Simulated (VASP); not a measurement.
# NbCd3 (Pm-3m) in VASP: a series of runs

NbCd3 is run at these levels: PBE; tasks: relaxation of cell and atoms.

All numbers are computed with VASP 6.6.1; they aren't measurements. Logs are shortened: lines on timing, memory, paths and dates and some standing lists are left out, and cuts for length are marked.

## Step 1: The cell of the first run

Symmetry: Pm-3m, No. 221, cubic system. Conventional cell: a = 4.308 Å, b = 4.308 Å, c = 4.308 Å, α = 90.00°, β = 90.00°, γ = 90.00°. Nb (site symmetry m-3m) has 12 Cd at 3.05 Å within 4.0 Å. Within 4.0 Å of Cd (site symmetry 4/mmm) lie 4 Nb at 3.05 Å and 8 Cd at 3.05 Å.

## Step 2: Relaxation of cell and atoms, PBE

Contents of INCAR:

```
PREC     = Accurate       # precision mode
ENCUT    = 500            # plane-wave cutoff, eV
EDIFF    = 1E-7           # SCF threshold, eV
ISMEAR   = 1              # smearing method
SIGMA    = 0.05           # smearing width, eV
LREAL    = False          # projectors in reciprocal space
LASPH    = True           # aspherical terms in the spheres
NELM     = 120            # most SCF steps
ALGO     = Normal         # electronic algorithm
ISIF     = 3              # what is computed and relaxed
LWAVE    = False          # write WAVECAR
LCHARG   = False          # write CHGCAR
GGA      = PE             # functional
IBRION   = 2              # ionic algorithm
NSW      = 50             # ionic steps
EDIFFG   = -0.03          # ionic threshold
GGA_COMPAT= False        
NELMIN   = 4
```

Contents of KPOINTS:

```
Automatic mesh
0
Gamma
  5 5 5
```

Contents of POSCAR:

```
NbCd3
1.0
    4.3084387240      0.0000000000      0.0000000000
    0.0000000000      4.3084387240      0.0000000000
    0.0000000000      0.0000000000      4.3084387240
Nb Cd
1 3
Direct
    0.0000000000      0.0000000000      0.0000000000
    0.0000000000      0.5000000000      0.5000000000
    0.5000000000      0.0000000000      0.5000000000
    0.5000000000      0.5000000000      0.0000000000
```

Potentials or basis: VASP PAW PBE potentials, release 64 (Nb_sv, Cd).

The run is started by

```bash
$ cat potpaw_PBE.64/Nb_sv/POTCAR potpaw_PBE.64/Cd/POTCAR > POTCAR
$ mpirun -np 1 vasp_std > vasp.out
```

OUTCAR:

```text
PREC = Accurate
   ENCUT = 500
   EDIFF = 1E-7
   ISMEAR = 1
   LREAL = False
   LASPH = True
   NELM = 120
   ISIF = 3
   GGA = PE
   IBRION = 2
   NSW = 50
   EDIFFG = -0.03
   NELMIN = 4

 ion  position               nearest neighbor table
   1  0.000  0.000  0.000-   2 3.05   3 3.05   4 3.05   2 3.05   3 3.05   2 3.05   4 3.05   2 3.05
                             3 3.05   4 3.05   3 3.05   4 3.05
   2  0.000  0.500  0.500-   1 3.05   3 3.05   4 3.05   1 3.05   4 3.05   1 3.05   3 3.05   1 3.05
                             3 3.05   4 3.05   4 3.05   3 3.05
   3  0.500  0.000  0.500-   1 3.05   2 3.05   4 3.05   1 3.05   4 3.05   2 3.05   4 3.05   4 3.05
                             1 3.05   2 3.05   1 3.05   2 3.05
   4  0.500  0.500  0.000-   1 3.05   2 3.05   3 3.05   2 3.05   3 3.05   1 3.05   3 3.05   3 3.05
                             1 3.05   2 3.05   2 3.05   1 3.05

  LATTYP: Found a simple cubic cell.
 ALAT       =     4.3084387240

  Lattice vectors:

 A1 = (   4.3084387240,   0.0000000000,   0.0000000000)
 A2 = (   0.0000000000,   4.3084387240,   0.0000000000)
 A3 = (   0.0000000000,   0.0000000000,   4.3084387240)

Analysis of symmetry for initial positions (statically):
=====================================================================
 Subroutine PRICEL returns:
 Original cell was already a primitive cell.

 Routine SETGRP: Setting up the symmetry group for a
 simple cubic supercell.

 Subroutine GETGRP returns: Found 48 space group operations
 (whereof 48 operations were pure point group operations)
 out of a pool of 48 trial point group operations.

The static configuration has the point symmetry O_h .

Analysis of symmetry for dynamics (positions and initial velocities):
=====================================================================
 Subroutine PRICEL returns:
 Original cell was already a primitive cell.

 Routine SETGRP: Setting up the symmetry group for a
 simple cubic supercell.

 Subroutine GETGRP returns: Found 48 space group operations
 (whereof 48 operations were pure point group operations)
 out of a pool of 48 trial point group operations.

The dynamic configuration has the point symmetry O_h .

 Subroutine INISYM returns: Found 48 space group operations
 (whereof 48 operations are pure point group operations),
 and found     1 'primitive' translations

----------------------------------------------------------------------------------------

                                     Primitive cell

  volume of cell :      79.9760

  direct lattice vectors                    reciprocal lattice vectors
     4.308438724  0.000000000  0.000000000     0.232102640  0.000000000  0.000000000
     0.000000000  4.308438724  0.000000000     0.000000000  0.232102640  0.000000000
     0.000000000  0.000000000  4.308438724     0.000000000  0.000000000  0.232102640

  length of vectors
     4.308438724  4.308438724  4.308438724     0.232102640  0.232102640  0.232102640

  position of ions in fractional coordinates (direct lattice)
     0.000000000  0.000000000  0.000000000
     0.000000000  0.500000000  0.500000000
     0.500000000  0.000000000  0.500000000
     0.500000000  0.500000000  0.000000000

  ion indices of the primitive-cell ions
   primitive index   ion index
                 1           1
                 2           2
                 3           3
                 4           4

----------------------------------------------------------------------------------------

 KPOINTS: Automatic mesh

Automatic generation of k-mesh.
 Grid dimensions read from file:
 generate k-points for:    5    5    5

 Generating k-lattice:

  Cartesian coordinates                     Fractional coordinates (reciprocal lattice)
     0.046420528  0.000000000  0.000000000     0.200000000  0.000000000  0.000000000
     0.000000000  0.046420528  0.000000000     0.000000000  0.200000000  0.000000000
     0.000000000  0.000000000  0.046420528     0.000000000  0.000000000  0.200000000

  Length of vectors
     0.046420528  0.046420528  0.046420528

  Shift w.r.t. Gamma in fractional coordinates (k-lattice)
     0.000000000  0.000000000  0.000000000

 Subroutine IBZKPT returns following result:
 ===========================================

 Found     10 irreducible k-points:

 Following reciprocal coordinates:
            Coordinates               Weight
  0.000000  0.000000  0.000000      1.000000
  0.200000  0.000000  0.000000      6.000000
  0.400000  0.000000  0.000000      6.000000
  0.200000  0.200000  0.000000     12.000000
  0.400000  0.200000  0.000000     24.000000
  0.400000  0.400000  0.000000     12.000000
  0.200000  0.200000  0.200000      8.000000
  0.400000  0.200000  0.200000     24.000000
  0.400000  0.400000  0.200000     24.000000
  0.400000  0.400000  0.400000      8.000000
   k-points           NKPTS =     10   k-points in BZ     NKDIM =     10   number of bands    NBANDS=     29
   number of dos      NEDOS =    301   number of ions     NIONS =      4
   total plane-waves  NPLWV =  32768
   dimension x,y,z NGX =    32 NGY =   32 NGZ =   32
   dimension x,y,z NGXF=    64 NGYF=   64 NGZF=   64
   ions per type =               1   3
   NGX,Y,Z   is equivalent  to a cutoff of  12.35, 12.35, 12.35 a.u.
   NGXF,Y,Z  is equivalent  to a cutoff of  24.70, 24.70, 24.70 a.u.
 SYSTEM =  unknown system
   PREC   = accura    normal or accurate (medium, high low for compatibility)
   ISTART =      0    job   : 0-new  1-cont  2-samecut
   ICHARG =      2    charge: 1-file 2-atom 10-const
   ISPIN  =      1    spin polarized calculation?
   LNONCOLLINEAR =      F non collinear calculations
   LSORBIT =      F    spin-orbit coupling
   LASPH  =      T    aspherical Exc in radial PAW
   ENCUT  =  500.0 eV  36.75 Ry    6.06 a.u.   7.86  7.86  7.86*2*pi/ulx,y,z
   NELM   =    120;   NELMIN=  4; NELMDL= -5     # of ELM steps
   EDIFF  = 0.1E-06   stopping-criterion for ELM
   LREAL  =      F    real-space projection
   EDIFFG = -.3E-01   stopping-criterion for IOM
   NSW    =     50    number of steps for IOM
   IBRION =      2    ionic relax: 0-MD 1-quasi-New 2-CG
   NFREE  =      1    steps in history (QN), initial steepest desc. (CG)
   ISIF   =      3    stress and relaxation
   ISYM   =      2    0-nonsym 1-usesym 2-fastsym
   POTIM  = 0.5000    time-step for ionic-motion
   TEBEG  =    0.0;   TEEND  =   0.0 temperature during run
   PSTRESS=    0.0 pullay stress
   NELECT =      49.0000    total number of electrons
   NUPDOWN=      -1.0000    fix difference up-down
   EMIN   =  10.00;   EMAX   =-10.00  energy-range for DOS
   EFERMI =   0.00;   METHOD = LEGACY
   ISMEAR =     1;   SIGMA  =   0.05  broadening in eV -4-tet -1-fermi 0-gaus
   EFERMI_NEDOS =   21; number of points for ismear=-14 and -15
   IALGO  =     38    algorithm
   IMIX   =      4    mixing-type and parameters
     AMIX     =   0.40;   BMIX     =  1.00
     AMIX_MAG =   1.60;   BMIX_MAG =  1.00
  volume/ion in A,a.u.               =      19.99       134.93
  Fermi-wavevector in a.u.,A,eV,Ry     =   1.390444  2.627559 26.304625  1.933335
  Thomas-Fermi vector in A             =   2.514379
   LORBIT       =      0    0 simple, 1 ext, 2 COOP (PROOUT), +10 PAW based schemes
   GGA     = PE    functional components
   LHFCALC =     F    Hartree Fock is set to
   AEXX    =    0.0000 exact exchange contribution
   IVDW    =     0    specifies the selected vdW correction
   LEPSILON=     F    determine dielectric tensor
   LRPA    =     F    only Hartree local field effects (RPA)
 conjugate gradient relaxation of ions
 non-spin polarized calculation
 Methfessel and Paxton  Order N= 1 SIGMA  =   0.05
  energy-cutoff  :      500.00
  volume of cell :       79.98
 maximum number of plane-waves:      2043
 NGX is ok and might be reduce to    32
   NGX = 15   NGY = 15   NGZ = 15

--------------------------------------- Ionic step        1  -------------------------------------------

 number of electron      48.9999972 magnetization

 Free energy of the ion-electron system (eV)
  ---------------------------------------------------
  ext. energy  EPLUGINS =         0.00000000
  ---------------------------------------------------
  free energy    TOTEN  =       -11.83720623 eV

  energy without entropy =      -11.83369519  energy(sigma->0) =      -11.83603588

------------------------ aborting loop because EDIFF is reached ----------------------------------------

  FORCE on cell =-STRESS in cart. coord.  units (eV):
  Direction    XX          YY          ZZ          XY          YZ          ZX
  --------------------------------------------------------------------------------------
  -------------------------------------------------------------------------------------
  Total        0.1912346      0.1912346      0.1912346     -0.0000000     -0.0000000     -0.0000000
  in kB        3.8310444      3.8310444      3.8310444     -0.0000000     -0.0000000     -0.0000000
  external PRESSURE =       3.8310444 kB  Pullay stress =       0.0000000 kB
[... 61 lines left out ...]
  energy  without entropy=      -11.8339940882  energy(sigma->0) =      -11.83625800

--------------------------------------- Ionic step        3  -------------------------------------------

 number of electron      48.9999972 magnetization

 Free energy of the ion-electron system (eV)
  ---------------------------------------------------
  ext. energy  EPLUGINS =         0.00000000
  ---------------------------------------------------
  free energy    TOTEN  =       -11.83758863 eV

  energy without entropy =      -11.83414389  energy(sigma->0) =      -11.83644039

 E-fermi :   4.4799     XC(G=0): -11.5766

 val. band max:        4.4645241627   @ k =   0.4000   0.4000   0.0000
 cond. band min:       4.4967023698   @ k =   0.2000   0.2000   0.2000
 fundamental gap:      0.0321782071
 Fermi energy:         4.4799390107

 k-point     1 :       0.0000    0.0000    0.0000
  band No.  band energies     occupation
      1     -50.3791      2.00000
      2     -26.4240      2.00000
      3     -26.4240      2.00000
      4     -26.4240      2.00000
      5      -4.7475      2.00000
      6      -4.5668      2.00000
[... 340 lines left out ...]
  FREE ENERGIE OF THE ION-ELECTRON SYSTEM (eV)
  ---------------------------------------------------
  free  energy   TOTEN  =       -11.8375886327 eV

  energy  without entropy=      -11.8341438906  energy(sigma->0) =      -11.83644039

 reached required accuracy - stopping structural energy minimisation
```

Wall time 86 s (1 thread of Intel Xeon 8259CL, shared host); peak memory 0.19 GiB.

What came out:

```yaml
Free_energy: -11.8376 eV
Relaxed_volume: 20.07 Å³/atom
Relaxed_cell: a = 4.314 Å, b = 4.314 Å, c = 4.314 Å, α = 90.00°, β = 90.00°, γ = 90.00°
Space_group_after_relaxing_to_0.1_Å: Pm-3m (No. 221)
Energy_gained_by_relaxing: 0.1 meV/atom
Ionic_steps: 3
Pressure_after_relaxing: 0.0 GPa
Band_gap_on_the_k_mesh: zero (an odd number of electrons rules out a gap without spin polarisation)
```

The path:
```tsv
step	energy change (eV)	largest force (eV/Å)	pressure (GPa)	volume (Å³)
1	0.0000	0.0000	0.38	79.98
2	-0.0002	0.0000	-0.27	80.53
3	-0.0004	0.0000	0.00	80.30
```

Final structure:
```
Nb Cd
1.0
     4.31420    0.00000    0.00000
     0.00000    4.31420    0.00000
     0.00000    0.00000    4.31420
Nb Cd
1 3
Direct
  0.00000 0.00000 0.00000
  0.00000 0.50000 0.50000
  0.50000 0.00000 0.50000
  0.50000 0.50000 0.00000
```

(Part 1 of 2 ends here.)

The gap in the log of VASP goes by the Fermi energy; the results here count the filled bands.